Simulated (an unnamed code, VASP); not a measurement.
# SnPtSe3S (1T-SnSSe under 1T-PtSe2, AC): VASP beside the unnamed code, part 2 of 2

One calculation is typed for both programs; each brings its own data sets. How far apart do they land? Of the first pair: The structure shown is the start of the unnamed-code relaxation below; VASP solves that cell, so the two are compared at the walk's first step.

VASP 6.6.1 and the unnamed code.

So far: The starting structure; the unnamed code: relaxation, PBE with D3(BJ); VASP: single point, PBE with D3(BJ), start cell, pair 1.

## (3) VASP: single point, PBE with D3(BJ), start cell, pair 1 (continued)

Level of this step: PBE with D3(BJ); plane waves and PAW (Se, Sn_d, S, Pt) (VASP).

Numbers of over 12 decimals in the logs are rounded to 6 here.

OUTCAR, selected parts (step 3):

```text
ion  position               nearest neighbor table
   1  0.667  0.333  0.420-   4 2.46   4 2.46   4 2.46
   2  0.333  0.667  0.531-   6 2.45   6 2.45   6 2.45
   3  0.000  0.000  0.580-   6 2.45   6 2.45   6 2.45
   4  0.000  0.000  0.445-   5 2.35   5 2.35   5 2.35   1 2.46   1 2.46   1 2.46
   5  0.333  0.667  0.464-   4 2.35   4 2.35   4 2.35
   6  0.667  0.333  0.556-   2 2.45   2 2.45   3 2.45   3 2.45   2 2.45   3 2.45

  LATTYP: Found a hexagonal cell.
 ALAT       =     3.7675000000
 C/A-ratio  =    12.1474688786

 Subroutine GETGRP returns: Found  6 space group operations
 (whereof  6 operations were pure point group operations)

The static configuration has the point symmetry C_3v.

 Found     19 irreducible k-points:

   k-points           NKPTS =     19   k-points in BZ     NKDIM =     19   number of bands    NBANDS=     30

   dimension x,y,z NGX =    28 NGY =   28 NGZ =  300
   dimension x,y,z NGXF=    56 NGYF=   56 NGZF=  600

   ENCUT  =  400.0 eV  29.40 Ry    5.42 a.u.   6.14  6.14 74.63*2*pi/ulx,y,z

   NELECT =      48.0000    total number of electrons

 k-points in reciprocal lattice and weights: Automatic mesh
   0.00000000  0.00000000  0.00000000       0.007
   0.08333333  0.00000000  0.00000000       0.042
   0.16666667  0.00000000  0.00000000       0.042
   0.25000000  0.00000000  0.00000000       0.042
   0.33333333  0.00000000  0.00000000       0.042
   0.41666667  0.00000000  0.00000000       0.042
   0.50000000  0.00000000  0.00000000       0.021
   0.08333333  0.08333333  0.00000000       0.042
   0.16666667  0.08333333  0.00000000       0.083
[...]
0.33333333  0.25000000  0.00000000       0.083
   0.33333333  0.33333333  0.00000000       0.014

 dipolmoment           0.000000      0.000000      0.014624 electrons x Angstroem

 average (electrostatic) potential at core
       1 -60.9481       2 -61.2931       3 -61.2216       4-110.4588       5 -94.5974
       6 -77.3718

 E-fermi :  -2.2194

 k-point     1 :       0.0000    0.0000    0.0000
  band No.  band energies     occupation
    ...
     20      -4.8208      2.00000
     21      -3.8819      2.00000
     22      -3.3844      2.00000
     23      -3.3844      2.00000
     24      -3.2271      2.00000
     25      -2.1480      0.38732
     26      -0.3653      0.00000
     27       0.1521      0.00000
     28       0.1521      0.00000
     29       0.9286      0.00000
    ...

 k-point     2 :       0.0833    0.0000    0.0000
  band No.  band energies     occupation
    ...
     20      -4.5789      2.00000
     21      -4.1778      2.00000
     22      -3.3971      2.00000
     23      -3.3043      2.00000
     24      -2.9266      2.00000
     25      -1.6913      0.00005
     26      -0.4430      0.00000
     27      -0.1000      0.00000
     28       0.0217      0.00000
     29       0.8302      0.00000
    ...

 k-point     3 :       0.1667    0.0000    0.0000
  band No.  band energies     occupation
    ...
     20      -4.3464      2.00000
     21      -4.0638      2.00000
     22      -3.5232      2.00000
     23      -3.2663      2.00000
     24      -2.5712      1.99824
     25      -1.2860      0.00000
     26      -1.1014      0.00000
     27      -0.1910      0.00000
     28       0.0550      0.00000
     29       1.3581      0.00000
    ...

 Edisp (eV)   -2.05841

  Total      18.45549    18.45550    16.74919     0.00000     0.00000    -0.00000
  in kB      52.56056    52.56057    47.70109     0.00000     0.00000    -0.00000
  external pressure =       50.94 kB  Pullay stress =        0.00 kB

  energy-cutoff  :      400.00
  volume of cell :      562.57
      direct lattice vectors                 reciprocal lattice vectors
     3.767500000  0.000000000  0.000000000     0.265428003  0.153244915  0.000000000
    -1.883750000  3.262751000  0.000000000     0.000000000  0.306489830  0.000000000
     0.000000000  0.000000000 45.765589000     0.000000000  0.000000000  0.021850478

 POSITION                                       TOTAL-FORCE (eV/Angst)
 -----------------------------------------------------------------------------------
      1.88375      1.08758     19.20000        -0.000000      0.000000     -5.238297
     -0.00000      2.17517     24.29787         0.000000     -0.000000     -1.393109
      0.00000      0.00000     26.56559         0.000000     -0.000000      1.946515
      0.00000      0.00000     20.35344         0.000000      0.000000      0.063949
     -0.00000      2.17517     21.24787         0.000000      0.000000      4.614408
      1.88375      1.08758     25.43173         0.000000      0.000000      0.006533
 -----------------------------------------------------------------------------------
    total drift:                               -0.000000     -0.000000      0.001859

  FREE ENERGIE OF THE ION-ELECTRON SYSTEM (eV)
  ---------------------------------------------------
  free  energy   TOTEN  =       -25.3852041176 eV

  energy  without entropy=      -25.3841078305  energy(sigma->0) =      -25.38465597

 vacuum level on the upper side and lower side of the slab         2.701         2.485

 total charge
# of ion       s       p       d       tot
------------------------------------------
    1        1.479   2.514   0.054   4.047
    2        1.490   2.284   0.078   3.852
    3        1.477   2.288   0.075   3.840
    4        1.040   1.343  10.308  12.692
    5        1.362   2.501   0.000   3.863
    6        0.714   0.799   8.082   9.595
--------------------------------------------------
tot          7.563  11.728  18.598  37.889

[... 3 further parts left out ...]
```

## (4) Differences

Known differences besides the potentials themselves: the unnamed code cuts the interaction across the vacuum, VASP repeats the sheet with a dipole correction (LDIPOL); the data sets hold 86 valence electrons in the unnamed code (on its default PAW (the set named soft_2) files) and 48 in VASP; the cutoff is 420 eV in the unnamed code and 400 eV in VASP. Total energies have different zeros and are not compared.

Forces (eV/Å; atoms numbered as in POSCAR):

| atom | unnamed code x, y, z | VASP x, y, z |
| --- | --- | --- |
| Se1 | 0.000, 0.000, -5.220 | 0.000, 0.000, -5.238 |
| Se2 | 0.000, 0.000, -1.387 | 0.000, 0.000, -1.393 |
| Se3 | 0.000, 0.000, 1.940 | 0.000, 0.000, 1.947 |
| Sn4 | 0.000, 0.000, 0.039 | 0.000, 0.000, 0.064 |
| S5 | 0.000, 0.000, 4.622 | 0.000, 0.000, 4.614 |
| Pt6 | 0.000, 0.000, 0.006 | 0.000, 0.000, 0.007 |

The forces differ by 7.7 meV/Å r.m.s., which is 0.4 % of the r.m.s. force of 1.740 eV/Å (both taken over all components). Where the cell holds vacuum, a pressure given here is an average over it and none of the material.

## (5) the unnamed code: relaxation, PBE with D3(BJ)

This run makes the geometry at which the two programs are then compared.

The structure compared here is the end of the unnamed-code relaxation.

This is the run of step 2 again, met here at its other cell.

## (6) VASP: single point, PBE with D3(BJ), relaxed cell, pair 2

The same cell, functional, mesh and smearing now go to VASP, with its own data sets.

File INCAR:

```
SYSTEM = SnPtSe3S
PREC = Accurate
ENCUT = 400
EDIFF = 1E-06
NELM = 120
ISMEAR = -1
SIGMA = 0.05
LREAL = .FALSE.
ALGO = Normal
GGA = PE
IVDW = 12
NBANDS = 30
LASPH = .TRUE.
LORBIT = 11
LWAVE = .FALSE.
LCHARG = .FALSE.
ISIF = 2
LDIPOL = .TRUE.
IDIPOL = 3
DIPOL = 0.5 0.5 0.499
LVHAR = .TRUE.
GGA_COMPAT = .FALSE.
EFERMI = MIDGAP
NELMDL = -8
KPAR = 2
```

File POSCAR:

```
SnPtSe3S
1.0
    3.7246262214      0.0000000000      0.0000000000
   -1.8623131107      3.2256209273      0.0000000000
    0.0000000000      0.0000000000     45.7655888139
Se Sn S Pt
3 1 1 1
Direct
    0.6666666667      0.3333333333      0.3945637224
    0.3333333333      0.6666666667      0.5408599700
    0.0000000000      0.0000000000      0.5982579619
    0.0000000000      0.0000000000      0.4301302245
    0.3333333333      0.6666666667      0.4622924565
    0.6666666667      0.3333333333      0.5695198476
```

File KPOINTS:

```
Automatic mesh
0
Gamma
12 12 1
0 0 0
```

PAW data sets: Se, Sn_d, S and Pt (PBE family, release 64).

Command:

```sh
$ mpirun -np 2 vasp_std
```

Log:

```text
[... set-up lines as in an earlier step ...]
 entering main loop
       N       E                     dE             d eps       ncg     rms          rms(c)
DAV:   1     0.356528782160E+03    0.35653E+03   -0.15932E+04  1316   0.101E+03
DAV:   2     0.197783739786E+02   -0.33675E+03   -0.32611E+03  1586   0.229E+02
DAV:   3    -0.262791931313E+02   -0.46058E+02   -0.45316E+02  1388   0.101E+02
DAV:   4    -0.279412429853E+02   -0.16620E+01   -0.16375E+01  1452   0.233E+01
[...]
DAV:  26    -0.267404629260E+02   -0.26751E-05   -0.34824E-08   864   0.607E-04    0.151E-04
DAV:  27    -0.267404643151E+02   -0.13891E-05   -0.23253E-08   858   0.474E-04    0.119E-04
DAV:  28    -0.267404649587E+02   -0.64362E-06   -0.12935E-08   840   0.344E-04
   1 F= -.28566336E+02 E0= -.28565383E+02  d E =-.190645E-02
```

From OUTCAR (step 6):

```text
 Edisp (eV)   -1.82587

  Total      -0.08194    -0.08194    -0.05133     0.00000     0.00000    -0.00000
  in kB      -0.23876    -0.23876    -0.14958     0.00000     0.00000    -0.00000
  external pressure =       -0.21 kB  Pullay stress =        0.00 kB

 POSITION                                       TOTAL-FORCE (eV/Angst)
 -----------------------------------------------------------------------------------
      1.86231      1.07521     18.05744        -0.000000     -0.000000     -0.010587
     -0.00000      2.15041     24.75277         0.000000     -0.000000      0.004114
      0.00000      0.00000     27.37963        -0.000000      0.000000     -0.004029
      0.00000      0.00000     19.68516        -0.000000     -0.000000      0.013840
     -0.00000      2.15041     21.15709         0.000000     -0.000000     -0.003387
      1.86231      1.07521     26.06441         0.000000     -0.000000      0.000050
 -----------------------------------------------------------------------------------
    total drift:                               -0.000000     -0.000000     -0.001327

  FREE ENERGIE OF THE ION-ELECTRON SYSTEM (eV)
  ---------------------------------------------------
  free  energy   TOTEN  =       -28.5663362774 eV

  energy  without entropy=      -28.5644298250  energy(sigma->0) =      -28.56538305

[... 1 part as in an earlier step ...]

[... 2 further parts left out ...]
[key lines of the parts left out:]
E-fermi :  -2.7074
```

## (7) Differences

What differs besides the data sets and the points named for the pairs above, as far as they apply: the data sets hold 86 valence electrons in the unnamed code (on its default PAW (the set named soft_2) files) and 48 in VASP. Total energies have different zeros and are not compared.

Compared:

| quantity | unnamed code | VASP | difference |
| --- | --- | --- | --- |
| gap on the k mesh (eV) | 0.355 | 0.363 | -0.008 |

The largest component of a force difference here is 13 meV/Å. A gap on the mesh is an upper bound, since the band edges may lie between its points; neither run holds spin-orbit coupling, which can move the band edges of a compound of Pt. Where the cell holds vacuum, a pressure given here is an average over it and none of the material.

## (8) Outcome

| Quantity | Value |
| --- | --- |
| r.m.s. force difference (single point, PBE with D3(BJ), start cell, pair 1) | 0.44 % of the r.m.s. force |
| difference in gap on the k mesh (single point, PBE with D3(BJ), relaxed cell, pair 2) | -0.0083 eV |

In words: The r.m.s. force difference is 0.44 % of the r.m.s. force (single point, PBE with D3(BJ), start cell, pair 1), within the 3 % picked in this series as the mark of a large difference. The data sets hold unlike numbers of valence electrons (86 in the unnamed code and 48 in VASP), so part of the differences may come from the potentials. Such differences can come from data sets, numerical settings and the points named under the comparisons, not from the functional's error against experiment.

[Lines on the potential files, build, host, timing and source positions are cut from VASP's logs without a mark.]

[Logs are printed without paths, hosts, clocks, repeated set-up lines and the standing remarks that a program may print on its own settings, such as how far it seeks lower states.]

[Hosts, paths, dates, database ids (printed as entryN), source tags and the programs' standing remarks are cut or masked in the printed files.]

[VASP runs that did not converge can be left out without a line of their own.]
